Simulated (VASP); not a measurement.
# Driving VASP from ASE on GaAs, part 2 of 3

Aim: repeat a VASP run on GaAs through ASE, from several structure formats, and find the equilibrium volume by several routes. All runs use r2SCAN. The start is a cell from a database of measured crystal structures.

VASP 6.6.1; r2SCAN; plane waves and PAW (Ga_d, As).

So far. Step 2 (Reference run): The pressure is 0.40 GPa and the largest force 0.000 eV/Å. Step 3 (Total energy, forces and stress (r2SCAN, through ASE)): The energy equals that of the run typed by hand within 0.01 meV an atom.

## Step 4: Self-consistent run (r2SCAN, through ASE)

System of this step: GaAs. The structure is cubic, space group F-43m (No. 216). Conventional cell: a = 5.654 Å, b = 5.654 Å, c = 5.654 Å, α = 90.00°, β = 90.00°, γ = 90.00°. Nearest to Ga lie 4 As at 2.45 Å. Nearest to As lie 4 Ga at 2.45 Å. Farther neighbours are not listed.

The single point through ASE, with the structure read from a CIF with its space group. The file expands to the conventional cell of 8 atoms, on a 4×4×4 mesh.

The input, run.py:

```python
import numpy as np
from ase.calculators.vasp import Vasp
from ase.io import read
from ase.dft.bandgap import bandgap

atoms = read('GaAs.cif')

calc = Vasp(
    xc='r2scan',
    pp='PBE',
    prec='Accurate',
    encut=400,
    ediff=1e-06,
    nelm=100,
    ismear=-1,
    sigma=0.05,
    lreal=False,
    algo='Normal',
    lasph=True,
    nbands=44,
    lorbit=11,
    lwave=False,
    lcharg=False,
    kpar=2,
    isif=2,
    pp_version='64',
    setups={'Ga': '_d', 'As': ''},
    kpts=(4, 4, 4),
    gamma=True,
    txt='vasp.out',
)
atoms.calc = calc

print("energy (eV):", round(atoms.get_potential_energy(), 6))
print("Fermi level (eV):", round(calc.get_fermi_level(), 4))
print("forces (eV/A):")
print(np.round(atoms.get_forces(), 4))
print("stress (GPa, Voigt, tension positive):", np.round(atoms.get_stress() * 160.21766, 3))
gap, p1, p2 = bandgap(calc, direct=False)
print("gap on the mesh (eV):", round(gap, 4))
```

The input, GaAs.cif:

```cif
data_GaAs
_cell_length_a 5.65370000
_cell_length_b 5.65370000
_cell_length_c 5.65370000
_cell_angle_alpha 90.00000000
_cell_angle_beta 90.00000000
_cell_angle_gamma 90.00000000
_space_group_name_H-M_alt 'F-43m'
_space_group_name_Hall 'F -4 2 3'
_space_group_IT_number 216
loop_
_space_group_symop_operation_xyz
'x,y,z'
'y,-x,-z'
'-x,-y,z'
'-y,x,-z'
'x,-y,-z'
'y,x,z'
'-x,y,-z'
'-y,-x,z'
'z,x,y'
'-z,y,-x'
'z,-x,-y'
'-z,-y,x'
'-z,x,-y'
'z,y,x'
'-z,-x,y'
'z,-y,-x'
'y,z,x'
'-x,-z,y'
'-y,z,-x'
'x,-z,-y'
'-y,-z,x'
'x,z,y'
'y,-z,-x'
'-x,z,-y'
'x,y+1/2,z+1/2'
'y,-x+1/2,-z+1/2'
'-x,-y+1/2,z+1/2'
'-y,x+1/2,-z+1/2'
'x,-y+1/2,-z+1/2'
'y,x+1/2,z+1/2'
'-x,y+1/2,-z+1/2'
'-y,-x+1/2,z+1/2'
'z,x+1/2,y+1/2'
'-z,y+1/2,-x+1/2'
'z,-x+1/2,-y+1/2'
'-z,-y+1/2,x+1/2'
'-z,x+1/2,-y+1/2'
'z,y+1/2,x+1/2'
'-z,-x+1/2,y+1/2'
'z,-y+1/2,-x+1/2'
'y,z+1/2,x+1/2'
'-x,-z+1/2,y+1/2'
'-y,z+1/2,-x+1/2'
'x,-z+1/2,-y+1/2'
'-y,-z+1/2,x+1/2'
'x,z+1/2,y+1/2'
'y,-z+1/2,-x+1/2'
'-x,z+1/2,-y+1/2'
'x+1/2,y,z+1/2'
'y+1/2,-x,-z+1/2'
'-x+1/2,-y,z+1/2'
'-y+1/2,x,-z+1/2'
'x+1/2,-y,-z+1/2'
'y+1/2,x,z+1/2'
'-x+1/2,y,-z+1/2'
'-y+1/2,-x,z+1/2'
'z+1/2,x,y+1/2'
'-z+1/2,y,-x+1/2'
'z+1/2,-x,-y+1/2'
'-z+1/2,-y,x+1/2'
'-z+1/2,x,-y+1/2'
'z+1/2,y,x+1/2'
'-z+1/2,-x,y+1/2'
'z+1/2,-y,-x+1/2'
'y+1/2,z,x+1/2'
'-x+1/2,-z,y+1/2'
'-y+1/2,z,-x+1/2'
'x+1/2,-z,-y+1/2'
'-y+1/2,-z,x+1/2'
'x+1/2,z,y+1/2'
'y+1/2,-z,-x+1/2'
'-x+1/2,z,-y+1/2'
'x+1/2,y+1/2,z'
'y+1/2,-x+1/2,-z'
'-x+1/2,-y+1/2,z'
'-y+1/2,x+1/2,-z'
'x+1/2,-y+1/2,-z'
'y+1/2,x+1/2,z'
'-x+1/2,y+1/2,-z'
'-y+1/2,-x+1/2,z'
'z+1/2,x+1/2,y'
'-z+1/2,y+1/2,-x'
'z+1/2,-x+1/2,-y'
'-z+1/2,-y+1/2,x'
'-z+1/2,x+1/2,-y'
'z+1/2,y+1/2,x'
'-z+1/2,-x+1/2,y'
'z+1/2,-y+1/2,-x'
'y+1/2,z+1/2,x'
'-x+1/2,-z+1/2,y'
'-y+1/2,z+1/2,-x'
'x+1/2,-z+1/2,-y'
'-y+1/2,-z+1/2,x'
'x+1/2,z+1/2,y'
'y+1/2,-z+1/2,-x'
'-x+1/2,z+1/2,-y'
loop_
_atom_site_label
_atom_site_type_symbol
_atom_site_symmetry_multiplicity
_atom_site_Wyckoff_symbol
_atom_site_fract_x
_atom_site_fract_y
_atom_site_fract_z
_atom_site_occupancy
Ga1 Ga 4 a 0.0000000000 0.0000000000 0.0000000000 1
As1 As 4 d 0.2500000000 0.2500000000 0.7500000000 1
```

PAW data sets: Ga_d and As (PBE family, release 64).

Run with:

```sh
$ export ASE_VASP_COMMAND="mpirun -np 2 vasp_std"
$ python run.py
```

The program printed:

```text
energy (eV): -108.197407
Fermi level (eV): 4.2053
forces (eV/A):
[[-0. -0.  0.]
 [-0.  0. -0.]
 [-0.  0. -0.]
 [-0. -0. -0.]
 [ 0.  0.  0.]
 [ 0. -0.  0.]
 [ 0. -0.  0.]
 [ 0.  0.  0.]]
stress (GPa, Voigt, tension positive): [-0.369 -0.369 -0.369  0.    -0.    -0.   ]
gap on the mesh (eV): 0.9959
```

Elapsed: 77 s, on 2 MPI ranks of Intel Xeon Platinum 8488C (Sapphire Rapids), shared host; peak memory 0.52 GiB.

The INCAR that ASE wrote:

```
ENCUT = 400.000000
SIGMA = 0.050000
EDIFF = 1.00e-06
ALGO = Normal
METAGGA = R2SCAN
PREC = Accurate
ISIF = 2
ISMEAR = -1
KPAR = 2
LORBIT = 11
NBANDS = 44
NELM = 100
LASPH = .TRUE.
LCHARG = .FALSE.
LWAVE = .FALSE.
LREAL = .FALSE.
```

The KPOINTS that ASE wrote:

```
KPOINTS created by Atomic Simulation Environment
0
Gamma
4 4 4
0 0 0
```

vasp.out:

```text
[banner, memory and clock lines left out]
running    2 mpi-ranks, on    1 nodes
 distrk:  each k-point on    1 cores,    2 groups
 distr:  one band on    1 cores,    1 groups

 POSCAR found type information on POSCAR GaAs
 POSCAR found :  2 types and       8 ions
 [... a notice as in an earlier step ...]

 LDA part: xc-table for (None), standard interpolation
 POSCAR, INCAR and KPOINTS ok, starting setup
 FFT: planning ... GRIDC
 FFT: planning ... GRID_SOFT
 FFT: planning ... GRID
 WAVECAR not read
 entering main loop
       N       E                     dE             d eps       ncg     rms          rms(c)
DAV:   1     0.497071392936E+03    0.49707E+03   -0.29511E+04   964   0.205E+03
DAV:   2    -0.241653735842E+02   -0.52124E+03   -0.50782E+03   948   0.534E+02
DAV:   3    -0.111245295189E+03   -0.87080E+02   -0.83622E+02  1044   0.160E+02
DAV:   4    -0.116370200123E+03   -0.51249E+01   -0.50957E+01  1088   0.394E+01
DAV:   5    -0.116513187370E+03   -0.14299E+00   -0.14284E+00  1016   0.643E+00    0.649E+00
DAV:   6    -0.108205448924E+03    0.83077E+01   -0.23501E+00  1232   0.187E+01    0.382E+00
DAV:   7    -0.108181771572E+03    0.23677E-01   -0.95124E-01   964   0.517E+00    0.153E+00
DAV:   8    -0.108196515990E+03   -0.14744E-01   -0.49547E-02  1168   0.142E+00    0.674E-01
DAV:   9    -0.108197532478E+03   -0.10165E-02   -0.11105E-02   960   0.673E-01    0.117E-01
DAV:  10    -0.108197440696E+03    0.91782E-04   -0.64664E-04  1184   0.114E-01    0.648E-02
DAV:  11    -0.108197441834E+03   -0.11387E-05   -0.63476E-05   992   0.506E-02    0.143E-02
DAV:  12    -0.108197408686E+03    0.33149E-04   -0.14125E-05   952   0.220E-02    0.727E-03
DAV:  13    -0.108197408341E+03    0.34480E-06   -0.13826E-06   592   0.123E-02
   1 F= -.10819741E+03 E0= -.10819741E+03  d E =-.283771E-05
```

Parts of OUTCAR (step 4):

```text
  LATTYP: Found a simple cubic cell.
 ALAT       =     5.6537000000

The static configuration has the point symmetry T_d .

 Found     10 irreducible k-points:

   k-points           NKPTS =     10   k-points in BZ     NKDIM =     10   number of bands    NBANDS=     44

   dimension x,y,z NGX =    40 NGY =   40 NGZ =   40
   dimension x,y,z NGXF=    80 NGYF=   80 NGZF=   80

   ENCUT  =  400.0 eV  29.40 Ry    5.42 a.u.   9.22  9.22  9.22*2*pi/ulx,y,z

   NELECT =      72.0000    total number of electrons

 E-fermi :   4.2053

 k-point     1 :       0.0000    0.0000    0.0000
  band No.  band energies     occupation
    ...
     32       0.9038      2.00000
     33       0.9038      2.00000
     34       3.6796      1.99995
     35       3.6796      1.99995
     36       3.6796      1.99995
     37       4.6755      0.00016
     38       5.4367      0.00000
     39       5.4367      0.00000
     40       5.4367      0.00000
     41       5.6283      0.00000
    ...

 k-point     2 :       0.2500    0.0000    0.0000
  band No.  band energies     occupation
    ...
     32       1.1717      2.00000
     33       1.1717      2.00000
     34       1.7650      2.00000
     35       3.0049      2.00000
     36       3.0049      2.00000
     37       5.4253      0.00000
     38       6.2982      0.00000
     39       6.3917      0.00000
     40       6.5549      0.00000
     41       6.5549      0.00000
    ...

  Total        0.4162341      0.4162341      0.4162341      0.0000000      0.0000000      0.0000000
  in kB        3.6902009      3.6902009      3.6902009      0.0000000      0.0000000      0.0000000
  external PRESSURE =       3.6902009 kB  Pullay stress =       0.0000000 kB

  energy-cutoff  :      400.00
  volume of cell :      180.72
      direct lattice vectors                 reciprocal lattice vectors
     5.653700000  0.000000000  0.000000000     0.176875321  0.000000000  0.000000000
     0.000000000  5.653700000  0.000000000     0.000000000  0.176875321  0.000000000
     0.000000000  0.000000000  5.653700000     0.000000000  0.000000000  0.176875321

 POSITION                                       TOTAL-FORCE (eV/Angst)
 -----------------------------------------------------------------------------------
      0.00000      0.00000      0.00000        -0.000000     -0.000000      0.000000
      0.00000      2.82685      2.82685        -0.000000      0.000000     -0.000000
      2.82685      0.00000      2.82685        -0.000000      0.000000     -0.000000
      2.82685      2.82685      0.00000        -0.000000     -0.000000     -0.000000
      1.41342      1.41342      4.24027         0.000000      0.000000      0.000000
      1.41342      4.24027      1.41342         0.000000     -0.000000      0.000000
      4.24027      4.24027      4.24027         0.000000     -0.000000      0.000000
      4.24027      1.41342      1.41342         0.000000      0.000000      0.000000
 -----------------------------------------------------------------------------------
    total drift:                               -0.000000     -0.000000     -0.000000

  FREE ENERGIE OF THE ION-ELECTRON SYSTEM (eV)
  ---------------------------------------------------
  free  energy   TOTEN  =      -108.1974083410 eV

  energy  without entropy=     -108.1974055032  energy(sigma->0) =     -108.19740692

 total charge
# of ion       s       p       d       tot
------------------------------------------
    1        0.847   0.796   9.999  11.642
    2        0.847   0.796   9.999  11.642
    3        0.847   0.796   9.999  11.642
    4        0.847   0.796   9.999  11.642
    5        1.203   1.641   0.032   2.876
    6        1.203   1.641   0.032   2.876
    7        1.203   1.641   0.032   2.876
    8        1.203   1.641   0.032   2.876
--------------------------------------------------
tot          8.200   9.748  40.125  58.073

[... 1 part as in an earlier step ...]

[... 7 further parts left out ...]
```

This step gave:

| Quantity | Value |
| --- | --- |
| SCF cycles | 13 |
| electrons | 72 |
| bands | 44 |
| irreducible k-points | 10 |
| free energy (TOTEN) | -108.1974 eV |
| Fermi energy | 4.205 eV |
| pressure | 0.3690 GPa |

The energy lies -1.90 meV an atom from the run typed by hand, since this cell and mesh sample the zone at other points.

## Step 5: Full relaxation (r2SCAN, through ASE)

System of this step: GaAs. Symmetry: F-43m, No. 216, cubic system. The conventional cell has a = 5.654 Å, b = 5.654 Å, c = 5.654 Å, α = 90.00°, β = 90.00°, γ = 90.00°. Nearest to Ga lie 4 As at 2.45 Å. As has 4 Ga at 2.45 Å nearest. Farther neighbours are not listed.

The start need not lie at this functional's minimum. ISIF = 3 frees volume, shape and positions, and EDIFFG sets the threshold on forces and stress at which the search stops.

The input, run.py:

```python
import numpy as np
from ase.calculators.vasp import Vasp
from ase import Atoms

atoms = Atoms(['Ga', 'As'],
              cell=[[0.0, 2.82685, 2.82685], [2.82685, 0.0, 2.82685], [2.82685, 2.82685, 0.0]],
              scaled_positions=[[0.0, 0.0, 0.0], [0.25, 0.25, 0.25]],
              pbc=True)

calc = Vasp(
    xc='r2scan',
    pp='PBE',
    prec='Accurate',
    encut=400,
    ediff=1e-06,
    nelm=100,
    ismear=-1,
    sigma=0.05,
    lreal=False,
    algo='Normal',
    lasph=True,
    nbands=15,
    lorbit=11,
    lwave=False,
    lcharg=False,
    kpar=2,
    ibrion=2,
    nsw=60,
    isif=3,
    ediffg=-0.01,
    pp_version='64',
    setups={'Ga': '_d', 'As': ''},
    kpts=(7, 7, 7),
    gamma=True,
    txt='vasp.out',
)
atoms.calc = calc

print("energy (eV):", round(atoms.get_potential_energy(), 6))
print("Fermi level (eV):", round(calc.get_fermi_level(), 4))
print("forces (eV/A):")
print(np.round(atoms.get_forces(), 4))
print("stress (GPa, Voigt, tension positive):", np.round(atoms.get_stress() * 160.21766, 3))
print("cell (A, degrees):", np.round(atoms.cell.cellpar(), 4))
print("volume (A^3):", round(atoms.get_volume(), 4))
print("positions:")
print(np.round(atoms.get_scaled_positions(), 5))
```

The program printed:

```text
energy (eV): -27.045803
Fermi level (eV): 4.1445
forces (eV/A):
[[-0. -0. -0.]
 [ 0.  0.  0.]]
stress (GPa, Voigt, tension positive): [-0.042 -0.042 -0.042 -0.    -0.     0.   ]
cell (A, degrees): [ 4.0039  4.0039  4.0039 60.     60.     60.    ]
volume (A^3): 45.389
positions:
[[0.   0.   0.  ]
 [0.25 0.25 0.25]]
```

Wall time 49 s (2 MPI ranks); peak memory 0.31 GiB.

ASE turned this into the INCAR:

```
ENCUT = 400.000000
SIGMA = 0.050000
EDIFF = 1.00e-06
EDIFFG = -1.00e-02
ALGO = Normal
METAGGA = R2SCAN
PREC = Accurate
IBRION = 2
ISIF = 3
ISMEAR = -1
KPAR = 2
LORBIT = 11
NBANDS = 15
NELM = 100
NSW = 60
LASPH = .TRUE.
LCHARG = .FALSE.
LWAVE = .FALSE.
LREAL = .FALSE.
```

The KPOINTS that ASE wrote:

```
KPOINTS created by Atomic Simulation Environment
0
Gamma
7 7 7
0 0 0
```

vasp.out:

```text
[... set-up lines as in an earlier step ...]
 entering main loop
       N       E                     dE             d eps       ncg     rms          rms(c)
[... 12 cycles as in an earlier step ...]
   1 F= -.27045553E+02 E0= -.27045553E+02  d E =-.270456E+02
 curvature:   0.00 expect dE= 0.000E+00 dE for cont linesearch  0.000E+00
 trial: gam= 0.00000 g(F)=  0.478E-43 g(S)=  0.919E-03 ort = 0.000E+00 (trialstep = 0.100E+01)
 search vector abs. value=  0.919E-03
 bond charge predicted
       N       E                     dE             d eps       ncg     rms          rms(c)
DAV:   1    -0.270553561773E+02   -0.98024E-02   -0.11932E-01   740   0.663E+00    0.572E-01
DAV:   2    -0.270478991456E+02    0.74570E-02   -0.11209E-02   747   0.231E+00    0.271E-01
DAV:   3    -0.270458652979E+02    0.20338E-02   -0.22169E-03   747   0.996E-01    0.545E-02
DAV:   4    -0.270456783105E+02    0.18699E-03   -0.30430E-04   744   0.275E-01    0.120E-02
DAV:   5    -0.270456824249E+02   -0.41144E-05   -0.13392E-05   783   0.478E-02    0.101E-02
DAV:   6    -0.270456866069E+02   -0.41821E-05   -0.52907E-06   743   0.297E-02    0.219E-03
DAV:   7    -0.270456853086E+02    0.12984E-05   -0.82553E-07   349   0.132E-02    0.261E-03
DAV:   8    -0.270456868285E+02   -0.15200E-05   -0.15191E-07   321   0.403E-03    0.244E-04
DAV:   9    -0.270456866400E+02    0.18852E-06   -0.21202E-08   342   0.154E-03
   2 F= -.27045687E+02 E0= -.27045686E+02  d E =-.133330E-03
 trial-energy change:   -0.000133  1 .order   -0.000209   -0.000919    0.000500
 step:   0.5687(harm=  0.6477)  dis= 0.00000  next Energy=   -27.045801 (dE=-0.247E-03)
 bond charge predicted
       N       E                     dE             d eps       ncg     rms          rms(c)
DAV:   1    -0.270475678377E+02   -0.18810E-02   -0.21978E-02   733   0.280E+00    0.248E-01
DAV:   2    -0.270462037833E+02    0.13641E-02   -0.21294E-03   747   0.105E+00    0.116E-01
DAV:   3    -0.270458467061E+02    0.35708E-03   -0.38968E-04   747   0.421E-01    0.243E-02
DAV:   4    -0.270458079744E+02    0.38732E-04   -0.54720E-05   745   0.112E-01    0.492E-03
DAV:   5    -0.270458059636E+02    0.20108E-05   -0.20048E-06   593   0.172E-02    0.410E-03
DAV:   6    -0.270458026094E+02    0.33542E-05   -0.90038E-07   349   0.128E-02    0.865E-04
DAV:   7    -0.270458030162E+02   -0.40678E-06   -0.13266E-07   328   0.413E-03
   3 F= -.27045803E+02 E0= -.27045803E+02  d E =-.249706E-03
 curvature:  -0.31 expect dE=-0.309E-05 dE for cont linesearch -0.309E-05
 trial: gam=-0.09361 g(F)=  0.535E-43 g(S)=  0.100E-04 ort = 0.960E-04 (trialstep = 0.914E+00)
 search vector abs. value=  0.110E-06
 reached required accuracy - stopping structural energy minimisation
```

From OUTCAR (step 5):

```text
   NELECT =      18.0000    total number of electrons

 E-fermi :   4.1445

 k-point     1 :       0.0000    0.0000    0.0000
  band No.  band energies     occupation
    ...
      5     -11.5040      2.00000
      6      -9.5386      2.00000
      7       3.6374      1.99992
      8       3.6374      1.99992
      9       3.6374      1.99992
     10       4.5960      0.00024
     11       7.6756      0.00000
     12       7.6758      0.00000
     13       7.6758      0.00000
     14      11.8675      0.00000
    ...

  Total        0.0117778      0.0117778      0.0117778     -0.0000000      0.0000000      0.0000000
  in kB        0.4157429      0.4157429      0.4157429     -0.0000000      0.0000000      0.0000000
  external PRESSURE =       0.4157429 kB  Pullay stress =       0.0000000 kB

 POSITION                                       TOTAL-FORCE (eV/Angst)
 -----------------------------------------------------------------------------------
      0.00000      0.00000      0.00000        -0.000000     -0.000000     -0.000000
      1.41561      1.41561      1.41561         0.000000      0.000000      0.000000
 -----------------------------------------------------------------------------------
    total drift:                               -0.000013     -0.000013     -0.000013

  FREE ENERGIE OF THE ION-ELECTRON SYSTEM (eV)
  ---------------------------------------------------
  free  energy   TOTEN  =       -27.0458030162 eV

  energy  without entropy=      -27.0458022726  energy(sigma->0) =      -27.04580264

 reached required accuracy - stopping structural energy minimisation

[... 7 parts as in an earlier step ...]

[... 10 further parts left out ...]
```

The run keeps the 24 symmetry operations of its start, so it cannot find a distortion of lower symmetry.

The steps of the relaxation:

```tsv
step	energy less that of the first step (eV)	largest force (eV/Å)	pressure (GPa)	volume (Å³)
1	0.0000	0.0000	0.40	45.18
2	-0.0001	0.0000	-0.22	45.55
3	-0.0002	0.0000	0.04	45.39
```

```tsv
conventional cell, symmetrised	before	after	change
a (Å)	5.654	5.662	+0.2 %
b (Å)	5.654	5.662	+0.2 %
c (Å)	5.654	5.662	+0.2 %
volume (Å³/atom)	22.59	22.69	+0.5 %
```

Final coordinates:

```xyz
2
Lattice="0.0000 2.8312 2.8312 2.8312 0.0000 2.8312 2.8312 2.8312 0.0000" Properties=species:S:1:pos:R:3 pbc="T T T"
Ga    0.0000    0.0000    0.0000
As    1.4156    1.4156    1.4156
```

Numbers from this step:

```yaml
electrons: 18
bands: 15
irreducible_k_points: 20
free_energy_toten: -27.05 eV
fermi_energy: 4.144 eV
pressure: 0.04157 GPa
scf_cycles_over_all_ionic_steps: 28
gap_on_the_k_mesh: 0.9586 eV
least_direct_gap_on_the_k_mesh: 0.9586 eV
```

It ends with forces that vanish by symmetry and a pressure of 0.04 GPa.

(Continued in part 3 of 3.)

[Lines on the potential files, build, host, timing and source positions are cut from VASP's logs without a mark.]

[Logs are printed without paths, hosts, clocks, repeated set-up lines and the standing remarks that a program may print on its own settings, such as how far it seeks lower states.]

[Hosts, paths, dates, database ids (printed as entryN), source tags and the programs' standing remarks are cut or masked in the printed files.]

[A measured line is paired with the nearest computed mode of its activity, which favours agreement.]

[In band tables of VASP the shares of atoms and orbitals are scaled to a sum of 1 inside the atoms' spheres.]
